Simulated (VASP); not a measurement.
Given:

```xyz
4
Lattice="1.2424 -2.1814 0.0000 1.2424 2.1814 0.0000 0.0000 0.0000 6.6066" Properties=species:S:1:pos:R:3 pbc="T T T"
B      1.2424     0.7271     1.6516
B      1.2424    -0.7271     4.9549
N      1.2424    -0.7271     1.6516
N      1.3137     0.7271     4.9549
```

Computed with PBE GGA, VASP's PBE PAW potentials (set 64) (plane waves; VASP). Settings: 520 eV cut-off, 9×9×3 Γ-centred mesh, Gaussian smearing of 0.050 eV, potentials B N.

Problem. What does the run give for the energy per atom (σ→0), pressure?

Solution. 
* **energy per atom (σ→0)**: -8.758 eV/atom
* **pressure**: 5.20 GPa

The absolute energy has meaning only against runs of the same code, potentials and settings.

The compound is BN in the hex structure. The cell was not relaxed at this level.
